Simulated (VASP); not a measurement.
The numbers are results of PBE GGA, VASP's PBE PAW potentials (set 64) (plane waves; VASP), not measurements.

VASP input:

**INCAR**
```
# general
SYSTEM     = B31CN31
PREC       = Normal
ENCUT      = 400   # plane-wave cut-off (eV)
LREAL      = Auto   # projection in real space or not
LASPH      = .TRUE.   # aspherical one-centre terms
ISYM       = 0
NELECT     = 251.0

# electronic loop
EDIFF      = 1E-6   # SCF stop (eV)
NELM       = 100   # most electronic steps
NELMIN     = 4
ALGO       = Fast   # Davidson, then RMM-DIIS

# smearing
ISMEAR     = 0
SIGMA      = 0.05

# functional
GGA        = PE   # PBE

# spin
ISPIN      = 2
MAGMOM     = 63*0.0476
NUPDOWN    = 3

# output
LWAVE      = .TRUE.
LCHARG     = .FALSE.
LORBIT     = 11   # lm-projected

# other
LHYPERFINE = .TRUE.
```

**KPOINTS**
```
K-points
0
Gamma
 1 1 1
0 0 0
```

File POSCAR:
```
B31CN31
7.2488850
  0.9999999760   0.0000000000   0.0000000000
  0.0000000000   0.9999999760   0.0000000000
  0.0000000000   0.0000000000   0.9999999760
B N C
31 31 1
direct
  0.5007245240   0.0024469652   0.0020497858
  0.7493497382   0.2500261494   0.0002323784
  0.7494256850   0.0006524544   0.2496037675
  0.0008239297   0.0000358472   0.9996579729
  0.2525325977   0.2506830353   0.0020116306
  0.5000363478   0.4993934490   0.0001495378
  0.7498921328   0.7501535093   0.9982243379
  0.2525541876   0.0025607026   0.2502062773
  0.7498317446   0.4998243046   0.2423045461
  0.5000822976   0.0007615887   0.4989390272
  0.7499305758   0.2427557086   0.4994615450
  0.7498990483   0.9986629801   0.7497765225
  0.0001801506   0.4998282438   0.9982299480
  0.2500438452   0.7508159371   0.9996017628
  0.9999899057   0.2493011418   0.2488588553
  0.2507222615   0.4994131511   0.2495584823
  0.4993454109   0.7499776877   0.2488640042
  0.0002162430   0.9986508786   0.4993899681
  0.2506654287   0.2500614572   0.4989098942
  0.4927890640   0.4999149011   0.4994535477
  0.7495389266   0.7497670733   0.4991381599
  0.2500825223   0.0000951049   0.7503455893
  0.4993574706   0.2493242045   0.7495218448
  0.7496176097   0.4995497491   0.7493243602
  0.0001311084   0.7501474596   0.2492159975
  0.9997798798   0.4996450372   0.4990893167
  0.2487134740   0.7502580167   0.4993650085
  0.0001753786   0.2497151497   0.7496382462
  0.2486393358   0.4998979990   0.7497006272
  0.4997302184   0.7501700614   0.7496437344
  0.9998110393   0.7498119049   0.7493308692
  0.6376220141   0.1159491401   0.1155770671
  0.8779292235   0.3760912152   0.1231081853
  0.8779811134   0.1235330010   0.3756669198
  0.1268271774   0.1265709700   0.1260649245
  0.3660197065   0.3876549231   0.1154923806
  0.6261227586   0.6278927974   0.1230868284
  0.8773761718   0.8747641119   0.1242864255
  0.3661066139   0.1161667563   0.3871516994
  0.8761773737   0.6261779301   0.3755413690
  0.6261684269   0.1235634970   0.6274850375
  0.8762511817   0.3760648710   0.6257089322
  0.8773893940   0.1247202750   0.8743270975
  0.1248110051   0.6273245597   0.1242820060
  0.3765613722   0.8768231871   0.1261216247
  0.1262263432   0.3762634076   0.3757537570
  0.3735461165   0.6279002889   0.3756492253
  0.6262231915   0.8762177508   0.3757889751
  0.1248060392   0.1247521924   0.6268417226
  0.3734996745   0.3761601314   0.6275029222
  0.6260348549   0.6262103677   0.6257444063
  0.8759383989   0.8751172357   0.6254428748
  0.3765712804   0.1265242451   0.8763391951
  0.6262574705   0.3762297653   0.8757362036
  0.8759540537   0.6258658981   0.8746651770
  0.1245591050   0.8745772860   0.3762098578
  0.1251355471   0.6259436952   0.6253886740
  0.3747593333   0.8748481126   0.6268681731
  0.1245145594   0.3766936724   0.8739861383
  0.3747202117   0.6274138556   0.8742794683
  0.6267075571   0.8744557655   0.8740617886
  0.1261360433   0.8761417873   0.8756546712
  0.6372096052   0.3872004545   0.3867877272
```

POTCAR, in this order: B N C (PBE.64 set). Program: vasp_gam. Read from the step before: WAVECAR.

The run wrote:

**OSZICAR**
```
       N       E                     dE             d eps       ncg     rms          rms(c)
DAV:   1    -0.547431239300E+03   -0.54743E+03   -0.11767E-05   744   0.127E-02    0.344E-03
RMM:   2    -0.547431238825E+03    0.47476E-06   -0.30400E-06   465   0.483E-03    0.175E-03
RMM:   3    -0.547431238837E+03   -0.11993E-07   -0.70927E-07   474   0.201E-03    0.901E-04
RMM:   4    -0.547431238847E+03   -0.10115E-07   -0.16602E-07   406   0.914E-04
   1 F= -.54743124E+03 E0= -.54743118E+03  d E =-.124973E-03  mag=     3.0000
```

File OUTCAR:
```
------------------------ aborting loop because EDIFF is reached ----------------------------------------
  FORCE on cell =-STRESS in cart. coord.  units (eV):
  Direction    XX          YY          ZZ          XY          YZ          ZX
  --------------------------------------------------------------------------------------
  Total      -17.5869582    -17.5809084    -17.5962226     -4.9729140     -4.9354480     -4.9364307
  in kB      -73.9754671    -73.9500199    -74.0144354    -20.9174113    -20.7598190    -20.7639526
  external PRESSURE =     -73.9799741 kB  Pullay stress =       0.0000000 kB
  volume of cell :      380.90
      direct lattice vectors                 reciprocal lattice vectors
     7.248884826  0.000000000  0.000000000     0.137952254  0.000000000  0.000000000
     0.000000000  7.248884826  0.000000000     0.000000000  0.137952254  0.000000000
     0.000000000  0.000000000  7.248884826     0.000000000  0.000000000  0.137952254
 POSITION                                       TOTAL-FORCE (eV/Angst)
 -----------------------------------------------------------------------------------
      3.62969      0.01774      0.01486        -0.009099      0.002288      0.004936
      5.43195      1.81241      0.00168         0.002934     -0.002624      0.001697
      5.43250      0.00473      1.80935        -0.007016      0.001954      0.002037
      0.00597      0.00026      7.24641        -0.012016      0.012270     -0.002701
      1.83058      1.81717      0.01458        -0.003505     -0.001095      0.004365
      3.62471      3.62005      0.00108         0.001431     -0.002090      0.006714
      5.43588      5.43778      7.23601         0.008651     -0.007108     -0.002368
      1.83074      0.01856      1.81372         0.003039      0.005092      0.002071
      5.43544      3.62317      1.75644         0.013139      0.010317      0.000928
      3.62504      0.00552      3.61675        -0.005484     -0.006850     -0.004761
      5.43616      1.75971      3.62054         0.005098      0.012312     -0.003074
      5.43593      7.23919      5.43504         0.013778     -0.003012     -0.008854
      0.00131      3.62320      7.23605         0.001299      0.009624     -0.004899
      1.81254      5.44258      7.24600         0.010390     -0.013427      0.009209
      7.24881      1.80716      1.80395        -0.001132      0.007601      0.002410
      1.81746      3.62019      1.80902        -0.004902     -0.008357      0.005207
      3.61970      5.43650      1.80399        -0.002037     -0.005730      0.002523
      0.00157      7.23911      3.62002        -0.002217      0.001835      0.012917
      1.81704      1.81267      3.61654         0.001302      0.006540      0.000723
      3.57217      3.62383      3.62048        -0.000127     -0.000187      0.005175
      5.43332      5.43498      3.61820         0.012691      0.004713     -0.003437
      1.81282      0.00069      5.43917         0.006917      0.005637     -0.012323
      3.61978      1.80732      5.43320        -0.005500      0.004448     -0.003755
      5.43389      3.62118      5.43177         0.003209      0.009447     -0.000740
      0.00095      5.43773      1.80654         0.004641     -0.005895      0.007609
      7.24729      3.62187      3.61784         0.006125     -0.004315     -0.000355
      1.80290      5.43853      3.61984        -0.005249     -0.010632      0.014842
      0.00127      1.81016      5.43404        -0.001911     -0.001694      0.000085
      1.80236      3.62370      5.43449         0.000607      0.014453     -0.003120
      3.62249      5.43790      5.43408        -0.004936     -0.000938      0.000988
      7.24752      5.43530      5.43181        -0.011524     -0.017790     -0.017952
      4.62205      0.84050      0.83780         0.007374      0.015726      0.001159
      6.36401      2.72624      0.89240        -0.007789     -0.004382     -0.008791
      6.36438      0.89548      2.72317        -0.011228     -0.003964     -0.005356
      0.91936      0.91750      0.91383        -0.004875     -0.011962     -0.006283
      2.65323      2.81007      0.83719         0.007063     -0.001726      0.006428
      4.53869      4.55152      0.89224        -0.003963      0.001099     -0.008616
      6.36000      6.34106      0.90094        -0.012328      0.008874     -0.001217
      2.65386      0.84208      2.80642         0.001923     -0.008951     -0.004772
      6.35131      4.53909      2.72226        -0.000883      0.008823      0.001280
      4.53902      0.89570      4.54857        -0.003729     -0.006549     -0.000652
      6.35184      2.72605      4.53569        -0.006416     -0.006879      0.004147
      6.36009      0.90408      6.33790        -0.015107      0.004065      0.010227
      0.90474      4.54740      0.90091         0.003538     -0.002767     -0.003770
      2.72965      6.35599      0.91424        -0.008507     -0.011523     -0.016426
      0.91500      2.72749      2.72380         0.001003     -0.001814     -0.001974
      2.70779      4.55158      2.72304         0.003570      0.008614     -0.004010
      4.53942      6.35160      2.72405         0.005129      0.002553     -0.000961
      0.90470      0.90431      4.54390         0.007599     -0.002268     -0.003514
      2.70746      2.72674      4.54870         0.010714     -0.008283     -0.009512
      4.53805      4.53933      4.53595         0.000019     -0.002984      0.001738
      6.34958      6.34362      4.53376        -0.007902      0.014039     -0.000205
      2.72972      0.91716      6.35248        -0.004839     -0.005965     -0.006524
      4.53967      2.72725      6.34811        -0.002898     -0.001282      0.002616
      6.34969      4.53683      6.34035        -0.007666      0.005390      0.014661
      0.90291      6.33971      2.72710         0.002526     -0.003869     -0.022158
      0.90709      4.53739      4.53337         0.012996      0.003125      0.004178
      2.71659      6.34167      4.54410         0.002306      0.004888     -0.011680
      0.90259      2.73061      6.33542         0.004329     -0.016772      0.016571
      2.71630      4.54805      6.33755         0.003872     -0.017136      0.011442
      4.54293      6.33883      6.33597        -0.012950      0.012875      0.002522
      0.91435      6.35105      6.34752         0.000856      0.000271      0.005491
      4.61906      2.80677      2.80378         0.017667      0.011947      0.017864
 -----------------------------------------------------------------------------------
    total drift:                                0.010288      0.007081      0.054769
  FREE ENERGIE OF THE ION-ELECTRON SYSTEM (eV)
  ---------------------------------------------------
  free  energy   TOTEN  =      -547.4312388471 eV

  energy  without entropy=     -547.4311138737  energy(sigma->0) =     -547.43117636

 total charge

# of ion       s       p       d       tot
------------------------------------------
    1        0.674   1.355   0.000   2.029
    2        0.676   1.360   0.000   2.036
    3        0.676   1.360   0.000   2.036
    4        0.672   1.350   0.000   2.023
    5        0.674   1.355   0.000   2.029
    6        0.676   1.360   0.000   2.036
    7        0.675   1.362   0.000   2.037
    8        0.674   1.355   0.000   2.028
    9        0.690   1.402   0.000   2.091
   10        0.676   1.360   0.000   2.036
   11        0.689   1.402   0.000   2.091
   12        0.675   1.362   0.000   2.037
   13        0.675   1.362   0.000   2.037
   14        0.672   1.350   0.000   2.022
   15        0.670   1.340   0.000   2.011
   16        0.676   1.360   0.000   2.037
   17        0.670   1.340   0.000   2.010
   18        0.676   1.362   0.000   2.038
   19        0.676   1.360   0.000   2.037
   20        0.689   1.402   0.000   2.091
   21        0.673   1.350   0.000   2.022
...
```
(Selected blocks of OUTCAR.)

At this cut-off the stress carries a Pulay error, which pulls relaxed volumes low. The cell is charged, with a uniform compensating background.  The supercell is sampled at Γ alone, which is coarse: total energies, pressure and levels can be off, energies of defects by several tenths of an eV.

The cell is a supercell with a defect, built from BN (zinc blende): C_N-vac_B, charge +1.
